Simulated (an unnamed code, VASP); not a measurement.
# Ge7F2 in two plane-wave programs, part 3 of 3

Aim: how closely do two programs agree when they are given the same cell, functional and k mesh? Of the first pair: The structure shown is the start of the unnamed-code relaxation below; VASP solves that cell, so the two are compared at the walk's first step.

VASP 6.6.1 and the unnamed code.

So far. Step 4 (Comparison): The forces differ by 41 meV/Å r.m.s., which is 5.8 % of the r.m.s. force of 0.700 eV/Å (both taken over all components). Where the cell holds vacuum, a pressure given here is an average over it and none of the material. Step 5 (unnamed code: relaxation, PBEsol): This is the run of step 2 again, met here at its other cell.

### Step 6. VASP: single point, PBEsol, relaxed atoms in a fixed cell, pair 2

Level of this step: PBEsol; plane waves and PAW (Ge_d, F) (VASP).

The same cell, functional, mesh and smearing now go to VASP, with its own data sets.

The input, INCAR:

```
SYSTEM = Ge7F2
PREC = Accurate
ENCUT = 520
EDIFF = 1E-06
NELM = 120
ISMEAR = -1
SIGMA = 0.02
LREAL = .FALSE.
ALGO = Normal
GGA = PS
NBANDS = 138
LORBIT = 11
LWAVE = .FALSE.
LCHARG = .FALSE.
ISIF = 2
LDIPOL = .TRUE.
IDIPOL = 3
DIPOL = 0.5 0.5 0.5
LVHAR = .TRUE.
LASPH = .TRUE.
GGA_COMPAT = .FALSE.
EFERMI = MIDGAP
NELMDL = -8
KPAR = 4
```

The input, POSCAR:

```
Ge7F2
1.0
    4.0008101680      0.0000000000      0.0000000000
    0.0000000000      5.6580000000      0.0000000000
    0.0000000000      0.0000000000     56.7000000000
Ge F
14 4
Direct
    0.0000000000      0.0033928893      0.3940562675
    0.0000000000      0.7502319534      0.4293357338
    0.5000000000      0.4997680466      0.4293357338
    0.5000000000      0.2466071107      0.3940562675
    0.0000000000      0.0000971569      0.4646670127
    0.0000000000      0.7500229056      0.5000000000
    0.5000000000      0.4999770944      0.5000000000
    0.5000000000      0.2499028431      0.4646670127
    0.0000000000      0.0000971569      0.5353329873
    0.0000000000      0.7502319534      0.5706642662
    0.5000000000      0.4997680466      0.5706642662
    0.5000000000      0.2499028431      0.5353329873
    0.0000000000      0.0033928893      0.6059437325
    0.5000000000      0.2466071107      0.6059437325
    0.0000000000      0.8179703255      0.3694914743
    0.5000000000      0.4320296745      0.3694914743
    0.0000000000      0.8179703255      0.6305085257
    0.5000000000      0.4320296745      0.6305085257
```

The input, KPOINTS:

```
Automatic mesh
0
Gamma
6 4 1
0 0 0
```

Potentials, in the order of the species: Ge_d and F (PBE family, release 64).

Run with:

```sh
> mpirun -np 4 vasp_std
```

The program printed:

```text
[banner, memory and clock lines left out]
running    4 mpi-ranks, on    1 nodes
[...]
[... a notice as in an earlier step ...]

 [... a notice as in an earlier step ...]

 LDA part: xc-table for (Slater+PW92), standard interpolation
 [... a notice as in an earlier step ...]

 POSCAR, INCAR and KPOINTS ok, starting setup
[...]
entering main loop
       N       E                     dE             d eps       ncg     rms          rms(c)
DAV:   1     0.283842656903E+04    0.28384E+04   -0.10610E+05  4194   0.246E+03
DAV:   2     0.514262389388E+03   -0.23242E+04   -0.22298E+04  4232   0.642E+02
DAV:   3    -0.291651664528E+02   -0.54343E+03   -0.52777E+03  4648   0.241E+02
DAV:   4    -0.887368737248E+02   -0.59572E+02   -0.58791E+02  3912   0.876E+01
[...]
DAV:  28    -0.873710836384E+02   -0.15944E-05   -0.65780E-08  2064   0.433E-03    0.224E-04
DAV:  29    -0.873710847152E+02   -0.10768E-05   -0.15959E-08  1906   0.152E-03    0.135E-04
DAV:  30    -0.873710855477E+02   -0.83250E-06   -0.25529E-09  1968   0.168E-03
   1 F= -.87371086E+02 E0= -.87371084E+02  d E =-.253890E-05
```

Hardware: 4 MPI ranks of AMD EPYC 9R45 (Zen 5), shared host.

From OUTCAR (step 6):

```text
  Total        3.9188944      1.2129129      0.0530190      0.0000000      0.0000000      0.0000000
  in kB        4.8919296      1.5140711      0.0661832      0.0000000      0.0000000      0.0000000
  external PRESSURE =       2.1573946 kB  Pullay stress =       0.0000000 kB

 POSITION                                       TOTAL-FORCE (eV/Angst)
 -----------------------------------------------------------------------------------
      0.00000      0.01920     22.34299         0.000000      0.061772      0.068176
      0.00000      4.24481     24.34334         0.000000     -0.001545      0.001014
      2.00041      2.82769     24.34334        -0.000000      0.001545      0.001014
      2.00041      1.39530     22.34299         0.000000     -0.061772      0.068176
      0.00000      0.00055     26.34662        -0.000000      0.000855     -0.001071
      0.00000      4.24363     28.35000         0.000000     -0.000586      0.000000
      2.00041      2.82887     28.35000         0.000000      0.000586      0.000000
      2.00041      1.41395     26.34662         0.000000     -0.000855     -0.001071
      0.00000      0.00055     30.35338        -0.000000      0.000855      0.001071
      0.00000      4.24481     32.35666         0.000000     -0.001545     -0.001014
      2.00041      2.82769     32.35666        -0.000000      0.001545     -0.001014
      2.00041      1.41395     30.35338         0.000000     -0.000855      0.001071
      0.00000      0.01920     34.35701         0.000000      0.061772     -0.068176
      2.00041      1.39530     34.35701         0.000000     -0.061772     -0.068176
[...]
-----------------------------------------------------------------------------------
    total drift:                                0.000000     -0.000000      0.000000

  FREE ENERGIE OF THE ION-ELECTRON SYSTEM (eV)
  ---------------------------------------------------
  free  energy   TOTEN  =       -87.3710855477 eV

  energy  without entropy=      -87.3710830088  energy(sigma->0) =      -87.37108428

[... 2 parts as in an earlier step ...]

[... 1 further part left out ...]
[key lines of the parts left out:]
E-fermi :  -3.5219
```

### Step 7. Differences

The two programs side by side:

```
              quantity  unnamed  VASP  difference
gap on the k mesh (eV)   0.389  0.393      -0.004
```

Forces on 7 of the 18 atoms, those with the largest forces and the largest differences (eV/Å; atoms numbered as in POSCAR):

```
atom        unnamed x, y, z           VASP x, y, z
 Ge1   0.000, 0.003, -0.002    0.000, 0.062, 0.068
 Ge4  0.000, -0.003, -0.002   0.000, -0.062, 0.068
Ge13    0.000, 0.003, 0.002   0.000, 0.062, -0.068
Ge14   0.000, -0.003, 0.002  0.000, -0.062, -0.068
 F15    0.000, 0.001, 0.003  0.000, -0.055, -0.067
 F16   0.000, -0.001, 0.003   0.000, 0.055, -0.067
 F18  0.000, -0.001, -0.003    0.000, 0.055, 0.067
```

The forces differ by 35 meV/Å r.m.s., where the r.m.s. force is 0.001 eV/Å in the unnamed code and 0.034 eV/Å in VASP: the atoms lie near their places of rest in the unnamed code, so a percentage would say little (all taken over all components). A gap on the mesh is an upper bound, since the band edges may lie between its points. Where the cell holds vacuum, a pressure given here is an average over it and none of the material.

### Step 8. Results

| Quantity | Value |
| --- | --- |
| r.m.s. force difference (single point, PBEsol, start cell, pair 1) | 5.8 % of the r.m.s. force |
| r.m.s. force difference (single point, PBEsol, relaxed atoms in a fixed cell, pair 2) | 35 meV/Å |

In words: The r.m.s. force difference is 35 meV/Å (single point, PBEsol, relaxed atoms in a fixed cell, pair 2), beyond the 12 meV/Å picked in this series as the mark of a large difference. What causes the difference of the single point, PBEsol, start cell, pair 1 pair stays open here. What causes the difference of the single point, PBEsol, relaxed atoms in a fixed cell, pair 2 pair stays open here. Such differences can come from data sets, numerical settings and the points named under the comparisons, not from the functional's error against experiment.

[Lines on the potential files, build, host, timing and source positions are cut from VASP's logs without a mark.]

[Logs are printed without paths, hosts, clocks, repeated set-up lines and the standing remarks that a program may print on its own settings, such as how far it seeks lower states.]

[Hosts, paths, dates, database ids (printed as entryN), source tags and the programs' standing remarks are cut or masked in the printed files.]

[VASP runs that did not converge can be left out without a line of their own.]
